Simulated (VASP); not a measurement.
**Janus MoSSe monolayer and its bilayer**

Aim: relax Janus MoSSe monolayer, place its levels against the vacuum, then find how two sheets stack and bind.

Calculated with VASP 6.6.1; PBE with D3(BJ), no spin polarisation; plane waves and PAW (Mo, S, Se), in the first sound run; inputs show where later runs differ.

## (1) The starting structure

The cell holds 3 atoms: 1 Mo, 1 S and 1 Se. Its edges and angles: a = 3.250 Å, b = 3.250 Å, c = 22.000 Å, α = 90.0°, β = 90.0°, γ = 120.0°. Vacuum lies along c.

As a file:

```cif
data_structure
_symmetry_space_group_name_H-M 'P 1'
_symmetry_Int_Tables_number 1
_cell_length_a 3.2500
_cell_length_b 3.2500
_cell_length_c 22.0000
_cell_angle_alpha 90.000
_cell_angle_beta 90.000
_cell_angle_gamma 120.000
_cell_volume 201.24
loop_
_atom_site_label
_atom_site_type_symbol
_atom_site_fract_x
_atom_site_fract_y
_atom_site_fract_z
_atom_site_occupancy
Mo1 Mo 0.33333 0.66667 0.50000 1
S2 S 0.66667 0.33333 0.42659 1
Se3 Se 0.66667 0.33333 0.57341 1
```

## (2) Relaxing the monolayer

The sheet's cell relaxes in its plane with the atoms, while the vacuum is kept.

INCAR reads:

```
SYSTEM = MoSeS
PREC = Normal
ENCUT = 350
EDIFF = 1E-06
NELM = 120
ISMEAR = 0
SIGMA = 0.03
LREAL = .FALSE.
ALGO = Normal
GGA = PE
IVDW = 12
NBANDS = 15
LASPH = .TRUE.
LORBIT = 11
LWAVE = .FALSE.
LCHARG = .FALSE.
KPAR = 4
IBRION = 2
NSW = 50
ISIF = 3
EDIFFG = -0.015
POTIM = 0.4
IDIPOL = 3
LDIPOL = .TRUE.
DIPOL = 0.5 0.5 0.5
LATTICE_CONSTRAINTS = .TRUE. .TRUE. .FALSE.
```

POSCAR reads:

```
MoSeS
1.0
    3.2500000000      0.0000000000      0.0000000000
   -1.6250000000      2.8145825623      0.0000000000
    0.0000000000      0.0000000000     22.0000000000
Mo S Se
1 1 1
Direct
    0.3333333333      0.6666666667      0.5000000000
    0.6666666667      0.3333333333      0.4265909091
    0.6666666667      0.3333333333      0.5734090909
```

KPOINTS reads:

```
Automatic mesh
0
Gamma
12 12 1
0 0 0
```

Potentials, in the order of the species: Mo, S and Se (PBE family, release 64).

Launch:

```
$ mpirun -np 4 vasp_std
```

What it wrote:

```text
[banner, memory and clock lines left out]
running    4 mpi-ranks, on    1 nodes
 distrk:  each k-point on    1 cores,    4 groups
 distr:  one band on    1 cores,    1 groups

 POSCAR found type information on POSCAR MoS Se
 POSCAR found :  3 types and       3 ions
 LDA part: xc-table for (Slater+PW92), standard interpolation
 POSCAR, INCAR and KPOINTS ok, starting setup
 FFT: planning ... GRIDC
 FFT: planning ... GRID_SOFT
 FFT: planning ... GRID
 WAVECAR not read
 entering main loop
       N       E                     dE             d eps       ncg     rms          rms(c)
DAV:   1     0.110138247837E+03    0.11014E+03   -0.49868E+03   570   0.646E+02
DAV:   2    -0.104900196182E+02   -0.12063E+03   -0.11247E+03   931   0.152E+02
DAV:   3    -0.218867527984E+02   -0.11397E+02   -0.11277E+02   766   0.583E+01
DAV:   4    -0.220876349017E+02   -0.20088E+00   -0.20040E+00   697   0.939E+00
DAV:   5    -0.220921632457E+02   -0.45283E-02   -0.45277E-02   782   0.133E+00    0.213E+01
DAV:   6    -0.211814543967E+02    0.91071E+00   -0.41585E+00   717   0.160E+01    0.681E+00
DAV:   7    -0.210450296043E+02    0.13642E+00   -0.29784E+00   725   0.144E+01    0.674E+00
DAV:   8    -0.207517581476E+02    0.29327E+00   -0.41862E-01   717   0.599E+00    0.107E+00
DAV:   9    -0.207545126213E+02   -0.27545E-02   -0.75536E-02   773   0.185E+00    0.692E-01
DAV:  10    -0.207503369160E+02    0.41757E-02   -0.76712E-03   752   0.732E-01    0.140E-01
DAV:  11    -0.207499588222E+02    0.37809E-03   -0.85421E-04   766   0.209E-01    0.969E-02
DAV:  12    -0.207498686181E+02    0.90204E-04   -0.14886E-04   759   0.908E-02    0.384E-02
DAV:  13    -0.207497387060E+02    0.12991E-03   -0.25663E-04   766   0.769E-02    0.276E-02
DAV:  14    -0.207498329777E+02   -0.94272E-04   -0.76219E-05   682   0.499E-02    0.283E-02
DAV:  15    -0.207500504770E+02   -0.21750E-03   -0.28209E-05   640   0.369E-02    0.107E-02
DAV:  16    -0.207501929674E+02   -0.14249E-03   -0.13607E-05   682   0.190E-02    0.130E-02
DAV:  17    -0.207502831830E+02   -0.90216E-04   -0.34112E-06   727   0.958E-03    0.268E-03
DAV:  18    -0.207503371836E+02   -0.54001E-04   -0.14650E-06   671   0.558E-03    0.278E-03
DAV:  19    -0.207503550903E+02   -0.17907E-04   -0.36308E-07   646   0.284E-03    0.931E-04
DAV:  20    -0.207503636867E+02   -0.85963E-05   -0.20171E-07   586   0.187E-03    0.461E-04
DAV:  21    -0.207503649312E+02   -0.12445E-05   -0.40977E-08   607   0.927E-04    0.180E-04
DAV:  22    -0.207503652523E+02   -0.32110E-06   -0.10575E-08   551   0.426E-04
   1 F= -.21732540E+02 E0= -.21732540E+02  d E =-.217325E+02
 curvature:   0.00 expect dE= 0.000E+00 dE for cont linesearch  0.000E+00
 trial: gam= 0.00000 g(F)=  0.350E+00 g(S)=  0.173E-01 ort = 0.000E+00 (trialstep = 0.100E+01)
 search vector abs. value=  0.367E+00
 bond charge predicted
       N       E                     dE             d eps       ncg     rms          rms(c)
DAV:   1    -0.207942846909E+02   -0.43920E-01   -0.32452E+01   570   0.323E+01    0.278E+00
DAV:   2    -0.208149774598E+02   -0.20693E-01   -0.56679E-01   787   0.526E+00    0.116E+00
DAV:   3    -0.208062073066E+02    0.87702E-02   -0.35969E-02   731   0.133E+00    0.485E-01
DAV:   4    -0.208033678055E+02    0.28395E-02   -0.85519E-03   745   0.709E-01    0.313E-01
DAV:   5    -0.208027407899E+02    0.62702E-03   -0.48416E-03   773   0.539E-01    0.158E-01
DAV:   6    -0.208026117650E+02    0.12902E-03   -0.45207E-04   745   0.189E-01    0.606E-02
DAV:   7    -0.208026069632E+02    0.48018E-05   -0.74930E-05   822   0.561E-02    0.238E-02
DAV:   8    -0.208026072891E+02   -0.32592E-06   -0.89792E-06   787   0.244E-02
   2 F= -.21805728E+02 E0= -.21805728E+02  d E =-.731880E-01
[... from here on, the cycles between the ionic steps are left out ...]
   3 F= -.21848706E+02 E0= -.21848706E+02  d E =-.116166E+00
   4 F= -.21850137E+02 E0= -.21850137E+02  d E =-.143081E-02
   5 F= -.21850150E+02 E0= -.21850150E+02  d E =-.144416E-02
   6 F= -.21850665E+02 E0= -.21850665E+02  d E =-.514716E-03
   7 F= -.21850729E+02 E0= -.21850729E+02  d E =-.578632E-03
   8 F= -.21850729E+02 E0= -.21850729E+02  d E =-.578999E-03
   9 F= -.21850746E+02 E0= -.21850746E+02  d E =-.166291E-04
 trial-energy change:   -0.000017  1 .order   -0.000019   -0.000088    0.000051
 step:   0.6359(harm=  0.6359)  dis= 0.00079  next Energy=   -21.850757 (dE=-0.278E-04)
 bond charge predicted
       N       E                     dE             d eps       ncg     rms          rms(c)
DAV:   1    -0.208477609098E+02    0.39349E-04   -0.10137E-03   570   0.181E-01    0.107E-02
DAV:   2    -0.208477621241E+02   -0.12144E-05   -0.15540E-05   780   0.267E-02    0.446E-03
DAV:   3    -0.208477621231E+02    0.10036E-08   -0.65220E-07   523   0.545E-03
  10 F= -.21850756E+02 E0= -.21850756E+02  d E =-.266803E-04
 curvature:  -0.34 expect dE=-0.465E-07 dE for cont linesearch -0.144E-07
 trial: gam= 0.00000 g(F)=  0.459E-07 g(S)=  0.902E-07 ort =-0.199E-05 (trialstep = 0.930E+00)
 search vector abs. value=  0.136E-06
 reached required accuracy - stopping structural energy minimisation
```

Elapsed: 18 s, on 4 MPI ranks of AMD EPYC 9R45, shared host; peak memory 0.78 GiB.

The logs omit lines about the potential files and the build; timing stands in the text.

Parts of OUTCAR (step 2):

```text
ion  position               nearest neighbor table
   1  0.333  0.667  0.500-   2 2.48   3 2.48   2 2.48   3 2.48   2 2.48   3 2.48
   2  0.667  0.333  0.427-   1 2.48   1 2.48   1 2.48
   3  0.667  0.333  0.573-   1 2.48   1 2.48   1 2.48

  LATTYP: Found a hexagonal cell.
 ALAT       =     3.2500000000
 C/A-ratio  =     6.7692307692

 Subroutine GETGRP returns: Found  6 space group operations
 (whereof  6 operations were pure point group operations)

The static configuration has the point symmetry C_3v.

 Found     19 irreducible k-points:

   k-points           NKPTS =     19   k-points in BZ     NKDIM =     19   number of bands    NBANDS=     15

   dimension x,y,z NGX =    16 NGY =   16 NGZ =  108
   dimension x,y,z NGXF=    32 NGYF=   32 NGZF=  216

   ENCUT  =  350.0 eV  25.72 Ry    5.07 a.u.   4.96  4.96 33.56*2*pi/ulx,y,z

   NELECT =      18.0000    total number of electrons

 k-points in reciprocal lattice and weights: Automatic mesh
   0.00000000  0.00000000  0.00000000       0.007
   0.08333333 -0.00000000  0.00000000       0.042
   0.16666667 -0.00000000  0.00000000       0.042
   0.25000000 -0.00000000  0.00000000       0.042
   0.33333333 -0.00000000  0.00000000       0.042
   0.41666667 -0.00000000  0.00000000       0.042
   0.50000000 -0.00000000  0.00000000       0.021
   0.08333333  0.08333333  0.00000000       0.042
   0.16666667  0.08333333  0.00000000       0.083
[...]
0.33333333  0.25000000  0.00000000       0.083
   0.33333333  0.33333333  0.00000000       0.014

 Edisp (eV)   -1.00295

 dipolmoment           0.000000      0.000000     -0.037064 electrons x Angstroem

 average (electrostatic) potential at core
       1 -45.9360       2 -93.8347       3 -60.7128

 E-fermi :  -2.3972

 k-point     1 :       0.0000    0.0000    0.0000
  band No.  band energies     occupation
    ...
      5      -5.0001      2.00000
      6      -4.5822      2.00000
      7      -3.7217      2.00000
      8      -3.7217      2.00000
      9      -2.7057      2.00000
     10       0.3228      0.00000
     11       0.3228      0.00000
     12       0.6532      0.00000
     13       0.6532      0.00000
     14       2.1267      0.00000
    ...

 k-point     2 :       0.0833   -0.0000    0.0000
  band No.  band energies     occupation
    ...
      5      -4.9180      2.00000
      6      -4.7659      2.00000
      7      -3.8605      2.00000
      8      -3.6641      2.00000
      9      -2.7291      2.00000
     10       0.1338      0.00000
     11       0.2361      0.00000
     12       0.3900      0.00000
     13       0.6037      0.00000
     14       2.3023      0.00000
    ...

 k-point     3 :       0.1667   -0.0000    0.0000
  band No.  band energies     occupation
    ...
      5      -5.2793      2.00000
      6      -4.7740      2.00000
      7      -4.0945      2.00000
      8      -3.7349      2.00000
      9      -2.9075      2.00000
     10      -0.4439      0.00000
     11       0.0353      0.00000
     12       0.1355      0.00000
     13       0.8843      0.00000
     14       2.7161      0.00000
    ...

 Edisp (eV)   -1.00299

  Total      -0.00187    -0.00187    -0.06297     0.00000     0.00000     0.00000
  in kB      -0.01525    -0.01525    -0.51272     0.00000     0.00000     0.00000
  external pressure =       -0.18 kB  Pullay stress =        0.00 kB

  energy-cutoff  :      350.00
  volume of cell :      196.78
      direct lattice vectors                 reciprocal lattice vectors
     3.213763351  0.000000000  0.000000000     0.311161679  0.179649279  0.000000000
    -1.606881675  2.783200703  0.000000000    -0.000000000  0.359298558  0.000000000
     0.000000000  0.000000000 22.000000000     0.000000000  0.000000000  0.045454545

 POSITION                                       TOTAL-FORCE (eV/Angst)
 -----------------------------------------------------------------------------------
     -0.00000      1.85547     10.94159         0.000000      0.000000      0.000884
      1.60688      0.92773      9.40620        -0.000000      0.000000     -0.000347
      1.60688      0.92773     12.65221         0.000000      0.000000     -0.000536
 -----------------------------------------------------------------------------------
    total drift:                                0.000002      0.000003      0.000223

  FREE ENERGIE OF THE ION-ELECTRON SYSTEM (eV)
  ---------------------------------------------------
  free  energy   TOTEN  =       -21.8507560057 eV

  energy  without entropy=      -21.8507560057  energy(sigma->0) =      -21.85075601

 reached required accuracy - stopping structural energy minimisation

 vacuum level on the upper side and lower side of the slab         2.548         3.300

 total charge
# of ion       s       p       d       tot
------------------------------------------
    1        0.406   0.571   4.406   5.383
    2        1.362   2.331   0.000   3.693
    3        1.481   2.332   0.064   3.877
--------------------------------------------------
tot          3.249   5.234   4.470  12.953

[... 3 further parts left out ...]
```

This run has no spin polarisation, although Mo can carry a moment. The gap is read on the k-mesh alone, so it is an upper bound where the band edges lie off the mesh. The data set Mo keeps the semicore shell frozen, which is cheaper and a little less accurate. The run keeps the 6 symmetry operations of its start, so it cannot find a distortion of lower symmetry.

The steps of the relaxation:

| step | energy less that of the first step (eV) | largest force (eV/Å) | pressure (GPa) | volume (Å³) |
| --- | --- | --- | --- | --- |
| 1 | 0.0000 | 2.4585 | -0.46 | 201.24 |
| 2 | -0.0732 | 1.5896 | 0.24 | 197.01 |
| 3 | -0.1162 | 0.0768 | -0.16 | 198.59 |
| 4 | -0.1176 | 0.1085 | 0.12 | 196.94 |
| 5 | -0.1176 | 0.1065 | 0.10 | 197.07 |
| 6 | -0.1181 | 0.0476 | 0.03 | 196.88 |
| 7 | -0.1182 | 0.0371 | 0.00 | 196.79 |
| 8 | -0.1182 | 0.0383 | -0.01 | 196.78 |
| 9 | -0.1182 | 0.0221 | -0.02 | 196.78 |
| 10 | -0.1182 | 0.0009 | -0.02 | 196.78 |

| cell as run | before | after | change |
| --- | --- | --- | --- |
| a (Å) | 3.250 | 3.214 | -1.1 % |
| b (Å) | 3.250 | 3.214 | -1.1 % |

The atoms that moved most (Å, along periodic axes as changes of fractional coordinates times the final cell, across vacuum about the mean position):

| atom | dx | dy | dz | length |
| --- | --- | --- | --- | --- |
| Mo1 | 0.000 | 0.000 | -0.058 | 0.058 |
| Se3 | 0.000 | 0.000 | 0.037 | 0.037 |
| S2 | 0.000 | 0.000 | 0.021 | 0.021 |

The relaxed structure:

```xyz
3
Lattice="3.2138 0.0000 0.0000 -1.6069 2.7832 0.0000 0.0000 0.0000 22.0000" Properties=species:S:1:pos:R:3
Mo    0.0000    1.8555   10.9416
S     1.6069    0.9277    9.4062
Se    1.6069    0.9277   12.6522
```

This step gave:

```yaml
electronic_cycles: 69
electrons: 18
free_energy_toten: -21.85 eV
fermi_energy: -2.397 eV
metallic: no
dipole_moment: 0, 0, -0.03706 e·Å
gap_on_the_k_mesh: 1.675 eV
least_direct_gap_on_the_k_mesh: 1.675 eV
```

The run ended after 10 ionic steps, 0.118 eV below its first step, once forces and stress met EDIFFG = -0.015.

VASP counts the dipole in electrons times Å, so a positive number points the physical dipole along −c.

## (3) A second relaxation

The plane waves were chosen for the start cell, so the relaxation is repeated from its end.

INCAR, as its differences from that of step 2:

```diff
@@ -18,3 +18,3 @@
 IBRION = 2
-NSW = 50
+NSW = 30
 ISIF = 3
```

POSCAR reads:

```
MoSeS
1.0
    3.2137633505      0.0000000000      0.0000000000
   -1.6068816753      2.7832007033      0.0000000000
    0.0000000000      0.0000000000     22.0000000000
Mo S Se
1 1 1
Direct
    0.3333333333      0.6666666667      0.4973448725
    0.6666666667      0.3333333333      0.4275546304
    0.6666666667      0.3333333333      0.5751004972
```

KPOINTS is that of step 2.

Launch:

```
$ mpirun -np 4 vasp_std
```

What it wrote:

```text
[... set-up lines as in an earlier step ...]
 entering main loop
       N       E                     dE             d eps       ncg     rms          rms(c)
DAV:   1     0.112762812962E+03    0.11276E+03   -0.50830E+03   570   0.648E+02
DAV:   2    -0.110209333352E+02   -0.12378E+03   -0.11678E+03   935   0.156E+02
DAV:   3    -0.219736099308E+02   -0.10953E+02   -0.10834E+02   801   0.572E+01
DAV:   4    -0.221600036308E+02   -0.18639E+00   -0.18620E+00   668   0.920E+00
DAV:   5    -0.221647402593E+02   -0.47366E-02   -0.47354E-02   816   0.137E+00    0.222E+01
DAV:   6    -0.212208022312E+02    0.94394E+00   -0.39154E+00   697   0.154E+01    0.730E+00
DAV:   7    -0.211001858078E+02    0.12062E+00   -0.25411E+00   738   0.135E+01    0.668E+00
DAV:   8    -0.208511144794E+02    0.24907E+00   -0.39609E-01   689   0.570E+00    0.127E+00
DAV:   9    -0.208498700004E+02    0.12445E-02   -0.62997E-02   773   0.189E+00    0.592E-01
DAV:  10    -0.208464820553E+02    0.33879E-02   -0.88557E-03   766   0.821E-01    0.182E-01
DAV:  11    -0.208460552024E+02    0.42685E-03   -0.23010E-03   773   0.312E-01    0.108E-01
DAV:  12    -0.208459974835E+02    0.57719E-04   -0.31721E-04   738   0.140E-01    0.638E-02
DAV:  13    -0.208458307931E+02    0.16669E-03   -0.43927E-04   759   0.105E-01    0.465E-02
DAV:  14    -0.208458543769E+02   -0.23584E-04   -0.57209E-05   781   0.526E-02    0.285E-02
DAV:  15    -0.208460181316E+02   -0.16375E-03   -0.34163E-05   605   0.336E-02    0.136E-02
DAV:  16    -0.208463136168E+02   -0.29549E-03   -0.37128E-05   661   0.341E-02    0.203E-02
DAV:  17    -0.208463653309E+02   -0.51714E-04   -0.55987E-06   801   0.163E-02    0.109E-02
DAV:  18    -0.208464399195E+02   -0.74589E-04   -0.25007E-06   637   0.876E-03    0.298E-03
DAV:  19    -0.208464633245E+02   -0.23405E-04   -0.12239E-06   653   0.626E-03    0.556E-03
DAV:  20    -0.208464859473E+02   -0.22623E-04   -0.11794E-06   620   0.692E-03    0.177E-03
DAV:  21    -0.208464911111E+02   -0.51638E-05   -0.16205E-07   607   0.249E-03    0.178E-03
DAV:  22    -0.208464923017E+02   -0.11906E-05   -0.46261E-08   600   0.136E-03    0.259E-04
DAV:  23    -0.208464931283E+02   -0.82657E-06   -0.29112E-08   551   0.822E-04
   1 F= -.21849487E+02 E0= -.21849487E+02  d E =-.218495E+02
 curvature:   0.00 expect dE= 0.000E+00 dE for cont linesearch  0.000E+00
 trial: gam= 0.00000 g(F)=  0.351E-07 g(S)=  0.285E-05 ort = 0.000E+00 (trialstep = 0.100E+01)
 search vector abs. value=  0.289E-05
 reached required accuracy - stopping structural energy minimisation
```

It took 5.4 s on 4 MPI ranks; peak memory 0.71 GiB.

OUTCAR, selected parts (step 3):

```text
  LATTYP: Found a hexagonal cell.
 ALAT       =     3.2137633505
 C/A-ratio  =     6.8455569377

The static configuration has the point symmetry C_3v.

 Found     19 irreducible k-points:

   ENCUT  =  350.0 eV  25.72 Ry    5.07 a.u.   4.90  4.90 33.56*2*pi/ulx,y,z

   NELECT =      18.0000    total number of electrons

 dipolmoment           0.000000      0.000000     -0.037109 electrons x Angstroem

 E-fermi :  -2.3964

 k-point     1 :       0.0000    0.0000    0.0000
  band No.  band energies     occupation
    ...
      5      -4.9999      2.00000
      6      -4.5819      2.00000
      7      -3.7214      2.00000
      8      -3.7214      2.00000
      9      -2.7056      2.00000
     10       0.3231      0.00000
     11       0.3231      0.00000
     12       0.6534      0.00000
     13       0.6534      0.00000
     14       2.1362      0.00000
    ...

 k-point     2 :       0.0833    0.0000    0.0000
  band No.  band energies     occupation
    ...
      5      -4.9178      2.00000
      6      -4.7656      2.00000
      7      -3.8602      2.00000
      8      -3.6638      2.00000
      9      -2.7289      2.00000
     10       0.1341      0.00000
     11       0.2363      0.00000
     12       0.3902      0.00000
     13       0.6039      0.00000
     14       2.3123      0.00000
    ...

 Edisp (eV)   -1.00299

  Total      -0.01053    -0.01053    -0.06688     0.00000    -0.00000    -0.00000
  in kB      -0.08572    -0.08572    -0.54450     0.00000    -0.00000    -0.00000
  external pressure =       -0.24 kB  Pullay stress =        0.00 kB

  energy-cutoff  :      350.00
  volume of cell :      196.78
      direct lattice vectors                 reciprocal lattice vectors
     3.213763350  0.000000000  0.000000000     0.311161679  0.179649279  0.000000000
    -1.606881675  2.783200703  0.000000000     0.000000000  0.359298558  0.000000000
     0.000000000  0.000000000 22.000000000     0.000000000  0.000000000  0.045454545

 POSITION                                       TOTAL-FORCE (eV/Angst)
 -----------------------------------------------------------------------------------
     -0.00000      1.85547     10.94159         0.000000     -0.000000      0.000764
      1.60688      0.92773      9.40620         0.000000      0.000000     -0.000249
      1.60688      0.92773     12.65221        -0.000000     -0.000000     -0.000514
 -----------------------------------------------------------------------------------
    total drift:                                0.000002      0.000003     -0.000346

  FREE ENERGIE OF THE ION-ELECTRON SYSTEM (eV)
  ---------------------------------------------------
  free  energy   TOTEN  =       -21.8494870108 eV

  energy  without entropy=      -21.8494870108  energy(sigma->0) =      -21.84948701

 vacuum level on the upper side and lower side of the slab         2.475         3.228

 total charge
# of ion       s       p       d       tot
------------------------------------------
    1        0.406   0.571   4.408   5.385
    2        1.362   2.331   0.000   3.694
    3        1.481   2.332   0.064   3.876
--------------------------------------------------
tot          3.249   5.234   4.472  12.955

[... 4 parts as in an earlier step ...]

[... 7 further parts left out ...]
```

CONTCAR:

```
MoSeS
   1.00000000000000
     3.2137633504999998    0.0000000000000000    0.0000000000000000
    -1.6068816752999999    2.7832007032999999    0.0000000000000000
     0.0000000000000000    0.0000000000000000   22.0000000000000000
  Mo              S               Se
     1     1     1
Direct
     0.3333333332999970    0.6666666667000030    0.4973448725000011
     0.6666666667000030    0.3333333332999970    0.4275546304000031
     0.6666666667000030    0.3333333332999970    0.5751004971999976
```

Little changed from the start: no atom moved by 0.005 Å and no cell edge by 0.1 %.

This step gave:

* electronic cycles: 23
* Fermi energy: -2.396 eV
* dipole moment: 0, 0, -0.03711 e·Å

The start already met the threshold, so nothing moved.

(Continued in part 2 of 5.)

[Lines on the potential files, build, host, timing and source positions are cut from VASP's logs without a mark.]

[Logs are printed without paths, hosts, clocks, repeated set-up lines and the standing remarks that a program may print on its own settings, such as how far it seeks lower states.]

[Hosts, paths, dates, database ids (printed as entryN), source tags and the programs' standing remarks are cut or masked in the printed files.]

[Runs that stopped without an error message from VASP are left out.]

[In band tables of VASP the shares of atoms and orbitals are scaled to a sum of 1 inside the atoms' spheres.]
